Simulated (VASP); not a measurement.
Method: LDA (Ceperley-Alder, Perdew-Zunger), VASP's LDA PAW potentials (set 64) (plane waves; VASP).

A VASP calculation is set up with these files.

### INCAR
```
# general
SYSTEM =SnS2
PREC   =Accurate
ENCUT  =500
LREAL  =F
LASPH  =T

# electronic loop
EDIFF  =1E-6
NELM   =100
ALGO   =Normal
LMAXMIX=4

# smearing
ISMEAR =0
SIGMA  =0.05

# ions
IBRION =2
NSW    =40
ISIF   =3
EDIFFG =-0.02
PSTRESS=100

# output
LWAVE  =F
LCHARG =F
```

POSCAR:
```
SnS2
1
    1.7930459778    -3.1056471938     0.0000000000
    1.7930459778     3.1056471938     0.0000000000
    0.0000000000     0.0000000000     5.2745253237
Sn S
1 2
Direct
  0.0000000000   0.0000000000   0.0000000000
  0.3333330000   0.6666670000   0.2775276940
  0.6666670000   0.3333330000   0.7224723060
```

KPOINTS:
```
Automatic mesh
0
G
7 7 4
```

POTCAR, in this order: Sn_d S (LDA.64 set). Program: vasp_std.

What VASP printed:

### OUTCAR
```
 ion  position               nearest neighbor table
   1  0.000  0.000  0.000-   2 2.54   3 2.54   3 2.54   2 2.54   3 2.54   2 2.54
   2  0.333  0.667  0.278-   1 2.54   1 2.54   1 2.54
   3  0.667  0.333  0.722-   1 2.54   1 2.54   1 2.54
  LATTYP: Found a hexagonal cell.
 ALAT       =     3.5860923539
 C/A-ratio  =     1.4708280778
 Subroutine PRICEL returns:
 Original cell was already a primitive cell.
 Subroutine GETGRP returns: Found 12 space group operations
The static configuration has the point symmetry D_3d.
The dynamic configuration has the point symmetry D_3d.
 Subroutine INISYM returns: Found 12 space group operations
 Subroutine IBZKPT returns following result:
 Found     28 irreducible k-points:

 Following reciprocal coordinates:
            Coordinates               Weight
  0.000000  0.000000  0.000000      1.000000
  0.142857 -0.000000  0.000000      6.000000
  0.285714 -0.000000  0.000000      6.000000
  0.428571 -0.000000  0.000000      6.000000
  0.142857  0.142857  0.000000      6.000000
  0.285714  0.142857  0.000000     12.000000
  0.428571  0.142857  0.000000      6.000000
...
```

File OSZICAR:
```
...
DAV:  12    -0.149854218064E+02    0.23099E-06   -0.12403E-06   845   0.994E-03
   1 F= -.11318967E+02 E0= -.11318967E+02  d E =-.113190E+02
       N       E                     dE             d eps       ncg     rms          rms(c)
DAV:   1    -0.160608422833E+02   -0.10754E+01   -0.30917E+01  1233   0.899E+01    0.786E+00
DAV:   2    -0.149403951836E+02    0.11204E+01   -0.22252E+00  1273   0.329E+01    0.324E+00
DAV:   3    -0.146547659627E+02    0.28563E+00   -0.79424E-01  1223   0.170E+01    0.864E-01
DAV:   4    -0.146492237425E+02    0.55422E-02   -0.44798E-02  1104   0.216E+00    0.495E-01
DAV:   5    -0.146451975555E+02    0.40262E-02   -0.39563E-03  1504   0.790E-01    0.109E-01
DAV:   6    -0.146449892454E+02    0.20831E-03   -0.43048E-04  1345   0.199E-01    0.314E-02
DAV:   7    -0.146449846259E+02    0.46195E-05   -0.26621E-05  1238   0.410E-02    0.159E-02
DAV:   8    -0.146449829586E+02    0.16673E-05   -0.26204E-06   997   0.197E-02    0.280E-03
DAV:   9    -0.146449829565E+02    0.20555E-08   -0.70390E-07   686   0.901E-03
   2 F= -.11292387E+02 E0= -.11292387E+02  d E =0.265803E-01
       N       E                     dE             d eps       ncg     rms          rms(c)
DAV:   1    -0.153085802533E+02   -0.66360E+00   -0.10716E+01  1250   0.633E+01    0.412E+00
DAV:   2    -0.149813071030E+02    0.32727E+00   -0.62082E-01  1242   0.148E+01    0.183E+00
DAV:   3    -0.148847021860E+02    0.96605E-01   -0.29206E-01  1218   0.958E+00    0.416E-01
DAV:   4    -0.148833647165E+02    0.13375E-02   -0.16131E-02  1045   0.136E+00    0.214E-01
DAV:   5    -0.148820301990E+02    0.13345E-02   -0.10603E-03  1499   0.389E-01    0.700E-02
DAV:   6    -0.148819182501E+02    0.11195E-03   -0.13317E-04  1104   0.136E-01    0.190E-02
DAV:   7    -0.148819168777E+02    0.13724E-05   -0.83747E-06  1294   0.279E-02    0.105E-02
DAV:   8    -0.148819161697E+02    0.70807E-06   -0.24987E-06   840   0.237E-02
   3 F= -.11355674E+02 E0= -.11355674E+02  d E =-.367070E-01
       N       E                     dE             d eps       ncg     rms          rms(c)
DAV:   1    -0.148733063419E+02    0.86105E-02   -0.70001E-01  1057   0.829E+00    0.525E-01
DAV:   2    -0.148703344735E+02    0.29719E-02   -0.36869E-02  1314   0.213E+00    0.254E-01
DAV:   3    -0.148689865987E+02    0.13479E-02   -0.30785E-03  1203   0.949E-01    0.965E-02
DAV:   4    -0.148688782667E+02    0.10833E-03   -0.53858E-04  1481   0.290E-01    0.478E-02
DAV:   5    -0.148688700109E+02    0.82557E-05   -0.18933E-05  1205   0.366E-02    0.239E-02
DAV:   6    -0.148688649097E+02    0.51012E-05   -0.38349E-06  1443   0.316E-02    0.595E-03
DAV:   7    -0.148688647534E+02    0.15638E-06   -0.74177E-07   634   0.112E-02
   4 F= -.11364588E+02 E0= -.11364588E+02  d E =-.891404E-02
       N       E                     dE             d eps       ncg     rms          rms(c)
DAV:   1    -0.148511353150E+02    0.17730E-01   -0.13638E+00  1058   0.116E+01    0.743E-01
DAV:   2    -0.148452795037E+02    0.58558E-02   -0.71937E-02  1299   0.297E+00    0.358E-01
DAV:   3    -0.148426453445E+02    0.26342E-02   -0.60707E-03  1198   0.134E+00    0.134E-01
DAV:   4    -0.148424435251E+02    0.20182E-03   -0.10394E-03  1465   0.395E-01    0.664E-02
DAV:   5    -0.148424284255E+02    0.15100E-04   -0.35163E-05  1140   0.491E-02    0.350E-02
DAV:   6    -0.148424178695E+02    0.10556E-04   -0.81111E-06  1538   0.455E-02    0.849E-03
DAV:   7    -0.148424175723E+02    0.29720E-06   -0.14725E-06   642   0.159E-02
   5 F= -.11368643E+02 E0= -.11368643E+02  d E =-.129690E-01
       N       E                     dE             d eps       ncg     rms          rms(c)
DAV:   1    -0.148452338787E+02   -0.28160E-02   -0.10823E-02  1061   0.104E+00    0.662E-02
DAV:   2    -0.148451888470E+02    0.45032E-04   -0.57076E-04  1306   0.265E-01    0.344E-02
DAV:   3    -0.148451681850E+02    0.20662E-04   -0.43184E-05  1211   0.112E-01    0.142E-02
DAV:   4    -0.148451657814E+02    0.24037E-05   -0.96560E-06  1424   0.426E-02    0.511E-03
DAV:   5    -0.148451656396E+02    0.14174E-06   -0.35435E-07   559   0.561E-03
   6 F= -.11368684E+02 E0= -.11368684E+02  d E =-.130097E-01
       N       E                     dE             d eps       ncg     rms          rms(c)
DAV:   1    -0.148471786433E+02   -0.20129E-02   -0.40113E-01   986   0.507E+00    0.549E-01
DAV:   2    -0.148429379855E+02    0.42407E-02   -0.29009E-02  1180   0.214E+00    0.303E-01
DAV:   3    -0.148410139184E+02    0.19241E-02   -0.32190E-03  1317   0.747E-01    0.144E-01
DAV:   4    -0.148406776359E+02    0.33628E-03   -0.75496E-04  1365   0.368E-01    0.441E-02
DAV:   5    -0.148406639846E+02    0.13651E-04   -0.11193E-04  1476   0.115E-01    0.202E-02
DAV:   6    -0.148406626732E+02    0.13113E-05   -0.15746E-05  1052   0.322E-02    0.481E-03
DAV:   7    -0.148406626320E+02    0.41172E-07   -0.12104E-06   634   0.133E-02
   7 F= -.11371348E+02 E0= -.11371348E+02  d E =-.266393E-02
       N       E                     dE             d eps       ncg     rms          rms(c)
DAV:   1    -0.148455009940E+02   -0.48383E-02   -0.87787E-01   986   0.751E+00    0.817E-01
DAV:   2    -0.148363068800E+02    0.91941E-02   -0.62912E-02  1177   0.300E+00    0.449E-01
DAV:   3    -0.148320556000E+02    0.42513E-02   -0.68992E-03  1302   0.108E+00    0.213E-01
DAV:   4    -0.148313367398E+02    0.71886E-03   -0.16252E-03  1341   0.539E-01    0.666E-02
DAV:   5    -0.148313082944E+02    0.28445E-04   -0.22924E-04  1509   0.162E-01    0.312E-02
DAV:   6    -0.148313053223E+02    0.29721E-05   -0.32113E-05  1063   0.446E-02    0.666E-03
DAV:   7    -0.148313052399E+02    0.82425E-07   -0.30445E-06  1074   0.185E-02
   8 F= -.11372902E+02 E0= -.11372902E+02  d E =-.421857E-02
       N       E                     dE             d eps       ncg     rms          rms(c)
DAV:   1    -0.148306952482E+02    0.61007E-03   -0.31893E-03  1013   0.459E-01    0.481E-02
DAV:   2    -0.148306615692E+02    0.33679E-04   -0.22243E-04  1181   0.201E-01    0.276E-02
DAV:   3    -0.148306464088E+02    0.15160E-04   -0.25650E-05  1337   0.687E-02    0.131E-02
DAV:   4    -0.148306437746E+02    0.26341E-05   -0.59804E-06  1203   0.324E-02    0.380E-03
DAV:   5    -0.148306436364E+02    0.13825E-06   -0.57549E-07   543   0.103E-02
   9 F= -.11372908E+02 E0= -.11372908E+02  d E =-.422410E-02
       N       E                     dE             d eps       ncg     rms          rms(c)
DAV:   1    -0.148531970650E+02   -0.22553E-01   -0.12178E-01  1236   0.605E+00    0.461E-01
DAV:   2    -0.148495533186E+02    0.36437E-02   -0.81635E-03  1250   0.160E+00    0.188E-01
DAV:   3    -0.148485246032E+02    0.10287E-02   -0.29208E-03  1214   0.937E-01    0.483E-02
DAV:   4    -0.148484960149E+02    0.28588E-04   -0.20078E-04  1174   0.133E-01    0.217E-02
DAV:   5    -0.148484831325E+02    0.12882E-04   -0.13785E-05  1498   0.564E-02    0.968E-03
DAV:   6    -0.148484816761E+02    0.14564E-05   -0.23617E-06   772   0.209E-02    0.187E-03
DAV:   7    -0.148484816085E+02    0.67641E-07   -0.18271E-07   510   0.878E-03
  10 F= -.11372554E+02 E0= -.11372554E+02  d E =0.353913E-03
       N       E                     dE             d eps       ncg     rms          rms(c)
DAV:   1    -0.148381886120E+02    0.10293E-01   -0.63595E-02  1235   0.432E+00    0.336E-01
DAV:   2    -0.148362651140E+02    0.19235E-02   -0.43092E-03  1251   0.117E+00    0.136E-01
DAV:   3    -0.148357273014E+02    0.53781E-03   -0.15207E-03  1214   0.680E-01    0.356E-02
DAV:   4    -0.148357119667E+02    0.15335E-04   -0.10528E-04  1187   0.967E-02    0.160E-02
DAV:   5    -0.148357052799E+02    0.66868E-05   -0.73099E-06  1446   0.411E-02    0.712E-03
DAV:   6    -0.148357045198E+02    0.76008E-06   -0.11206E-06   555   0.149E-02
  11 F= -.11372966E+02 E0= -.11372966E+02  d E =-.582629E-04
```

### OUTCAR
```
------------------------ aborting loop because EDIFF is reached ----------------------------------------
  FORCE on cell =-STRESS in cart. coord.  units (eV):
  Direction    XX          YY          ZZ          XY          YZ          ZX
  --------------------------------------------------------------------------------------
  Total        3.4607854      3.4607873      3.4510568      0.0000000      0.0000000      0.0000000
  in kB       99.9435975     99.9436524     99.6626489      0.0000000      0.0000000      0.0000000
  external PRESSURE =      -0.1500337 kB  Pullay stress =     100.0000000 kB
  volume of cell :       55.48
      direct lattice vectors                 reciprocal lattice vectors
     1.773161484 -3.071206624  0.000000000     0.281982213 -0.162802462 -0.000000000
     1.773161484  3.071206624 -0.000000000     0.281982213  0.162802462  0.000000000
     0.000000000 -0.000000000  5.093812430     0.000000000  0.000000000  0.196316612
  FREE ENERGIE OF THE ION-ELECTRON SYSTEM (eV)
  ---------------------------------------------------
  free  energy   TOTEN  =       -14.8357045198 eV

  energy  without entropy=      -14.8357045198  energy(sigma->0) =      -14.83570452
  enthalpy is  TOTEN    =       -11.3729660877 eV   P V=        3.4627384321

 reached required accuracy - stopping structural energy minimisation
```
(Selected blocks of OUTCAR.)

### CONTCAR
```
SnS2
   1.00000000000000
     1.7731614841788224   -3.0712066242103542    0.0000000000000000
     1.7731614841788224    3.0712066242103542   -0.0000000000000000
     0.0000000000000000   -0.0000000000000000    5.0938124297250198
  Sn              S
     1     2
Direct
     0.0000000000000000    0.0000000000000000    0.0000000000000000
     0.3333330000000032    0.6666669999999968    0.2867129644077683
     0.6666669999999968    0.3333330000000032    0.7132870355922316
```

Energy and stress use the plane-wave basis of the starting cell.

The compound is SnS2 in the 1T layered structure. This run relaxes it under an external pressure of 10 GPa. Symmetry was kept, so distortions that lower it aren't found.
